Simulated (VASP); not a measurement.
These are HSEsol screened hybrid, VASP's PBE PAW potentials (set 64) (plane waves; VASP) values and carry that method's errors.

The input files of a VASP run:

### KPOINTS_OPT
```
named points and PBE's band edges
8
Reciprocal
  0.000000   0.000000   0.000000 1 ! GAMMA
 -0.500000  -0.500000   0.000000 1 ! X
  0.000000   0.000000   0.500000 1 ! L
 -0.500000  -0.250000   0.250000 1 ! W
 -0.375000   0.000000   0.375000 1 ! K
 -0.375000  -0.375000   0.250000 1 ! U
 -0.464290  -0.232140   0.267860 1 ! near an edge
 -0.464290  -0.464290   0.000000 1 ! near an edge
```

### INCAR
```
SYSTEM = GaSb
PREC = Accurate; ENCUT = 520; LREAL = .FALSE.
LASPH = .TRUE.; ISYM = 3
EDIFF = 1E-6; NELM = 60; ALGO = Normal
LMAXMIX = 4
ISMEAR = 0; SIGMA = 0.05
GGA = PS; LHFCALC = .TRUE.; AEXX = 0.25
HFSCREEN = 0.2; PRECFOCK = Fast
ISIF = 2
LWAVE = .FALSE.; LCHARG = .FALSE.
```

POSCAR:
```
GaSb
4.3977520
  0.0000000000   0.7071067662   0.7071067662
  0.7071067662   0.0000000000   0.7071067662
  0.7071067662   0.7071067662   0.0000000000
Ga Sb
1 1
Cart
  0.0000000000   0.0000000000   0.0000000000
  0.3535533831   0.3535533831   0.3535533831
```

**KPOINTS**
```
Automatic mesh
0
Gamma
6 6 6
0 0 0
```

POTCAR, in this order: Ga_d Sb (PBE.64 set). Program: vasp_std. Read from the step before: WAVECAR.

Output of the run:

### OUTCAR
```
 ion  position               nearest neighbor table
   1  0.000  0.000  0.000-   2 2.69   2 2.69   2 2.69   2 2.69
   2  0.250  0.250  0.250-   1 2.69   1 2.69   1 2.69   1 2.69
  LATTYP: Found a face centered cubic cell.
 ALAT       =     6.2193603906
 Subroutine PRICEL returns:
 Original cell was already a primitive cell.
 Subroutine GETGRP returns: Found 24 space group operations
The static configuration has the point symmetry T_d .
The dynamic configuration has the point symmetry T_d .
 Subroutine INISYM returns: Found 24 space group operations
 Subroutine IBZKPT returns following result:
 Found     16 irreducible k-points:

 Following reciprocal coordinates:
            Coordinates               Weight
  0.000000  0.000000  0.000000      1.000000
  0.166667  0.000000  0.000000      8.000000
  0.333333  0.000000  0.000000      8.000000
  0.500000  0.000000  0.000000      4.000000
  0.166667  0.166667  0.000000      6.000000
  0.333333  0.166667  0.000000     24.000000
  0.500000  0.166667  0.000000     24.000000
 -0.333333  0.166667  0.000000     24.000000
 -0.166667  0.166667  0.000000     12.000000
...
```

**OSZICAR**
```
       N       E                     dE             d eps       ncg     rms          rms(c)
DAV:   1    -0.942555873985E+01   -0.94256E+01   -0.21186E+00   581   0.159E+01    0.173E+01
DAV:   2    -0.943295552667E+01   -0.73968E-02   -0.58220E-02   600   0.315E+00    0.113E+01
DAV:   3    -0.943043574538E+01    0.25198E-02   -0.44023E-03   535   0.104E+00    0.684E+00
DAV:   4    -0.942958280977E+01    0.85294E-03   -0.59084E-04   459   0.303E-01    0.406E+00
DAV:   5    -0.942933154795E+01    0.25126E-03   -0.19344E-04   441   0.117E-01    0.240E+00
DAV:   6    -0.942925621841E+01    0.75330E-04   -0.44534E-05   512   0.569E-02    0.141E+00
DAV:   7    -0.942923188088E+01    0.24338E-04   -0.10423E-05   465   0.291E-02    0.830E-01
DAV:   8    -0.942922364748E+01    0.82334E-05   -0.34329E-06   484   0.147E-02    0.487E-01
DAV:   9    -0.942922205756E+01    0.15899E-05   -0.12151E-06   396   0.763E-03    0.286E-01
DAV:  10    -0.942922174291E+01    0.31466E-06   -0.45057E-07   246   0.469E-03
   1 F= -.94292217E+01 E0= -.94292217E+01  d E =-.388119E-09
       N       E                     dE             ncg
```

OUTCAR:
```
------------------------ aborting loop because EDIFF is reached ----------------------------------------
  FORCE on cell =-STRESS in cart. coord.  units (eV):
  Direction    XX          YY          ZZ          XY          YZ          ZX
  --------------------------------------------------------------------------------------
  Total       -1.4706960     -1.4706960     -1.4706960      0.0000000      0.0000000      0.0000000
  in kB      -39.1792677    -39.1792677    -39.1792677      0.0000000      0.0000000      0.0000000
  external PRESSURE =     -39.1792677 kB  Pullay stress =       0.0000000 kB
  volume of cell :       60.14
      direct lattice vectors                 reciprocal lattice vectors
     0.000000000  3.109680195  3.109680195    -0.160788238  0.160788238  0.160788238
     3.109680195  0.000000000  3.109680195     0.160788238 -0.160788238  0.160788238
     3.109680195  3.109680195  0.000000000     0.160788238  0.160788238 -0.160788238
  FREE ENERGIE OF THE ION-ELECTRON SYSTEM (eV)
  ---------------------------------------------------
  free  energy   TOTEN  =        -9.4292217429 eV

  energy  without entropy=       -9.4292217425  energy(sigma->0) =       -9.42922174

  exchange ACFDT corr.  =         0.00000000  see jH, gK, PRB 81, 115126
```
(Selected blocks of OUTCAR.)

OUTCAR:
```
 val. band max:        3.8921571607   @ k =   0.0000   0.0000   0.0000

 cond. band min:       4.2658292244   @ k =   0.0000   0.0000   0.0000


 Fermi energy:         4.0828380054

 k-point     1 :       0.0000    0.0000    0.0000
  band No.  band energies     occupation
      1     -13.6857      2.00000
      2     -13.6857      2.00000
      3     -13.6857      2.00000
      4     -13.6409      2.00000
      5     -13.6409      2.00000
      6      -8.3584      2.00000
      7       3.8922      2.00000
      8       3.8922      2.00000
      9       3.8922      2.00000
     10       4.2658      0.00000
     11       7.3651      0.00000
     12       7.3651      0.00000
     13       7.3651      0.00000

 k-point     2 :       0.1667    0.0000    0.0000
  band No.  band energies     occupation
      1     -13.6893      2.00000
      2     -13.6833      2.00000
      3     -13.6833      2.00000
      4     -13.6411      2.00000
      5     -13.6411      2.00000
      6      -8.0659      2.00000
      7       1.1106      2.00000
      8       3.5022      2.00000
      9       3.5022      2.00000
     10       5.3679      0.00000
     11       7.9049      0.00000
     12       7.9049      0.00000
     13       8.4131      0.00000

 k-point     3 :       0.3333    0.0000    0.0000
  band No.  band energies     occupation
      1     -13.6967      2.00000
      2     -13.6791      2.00000
      3     -13.6791      2.00000
      4     -13.6411      2.00000
      5     -13.6411      2.00000
      6      -7.2881      2.00000
      7      -1.5446      2.00000
      8       2.9463      2.00000
      9       2.9463      2.00000
     10       4.9666      0.00000
     11       8.3670      0.00000
     12       8.3670      0.00000
     13      11.0070      0.00000

 k-point     4 :       0.5000    0.0000    0.0000
  band No.  band energies     occupation
      1     -13.7004      2.00000
      2     -13.6772      2.00000
      3     -13.6772      2.00000
...
```

Unless said otherwise, spin-orbit coupling is left out, though it shifts the bands of the heavy elements here.

The compound is GaSb in the zinc blende structure. The cell was relaxed first with PBE, not HSEsol, which changed the volume by +6 %. The negative pressure shows that this cell is stretched for HSEsol, so the direct gap at Γ is smaller here than at HSEsol's own volume.
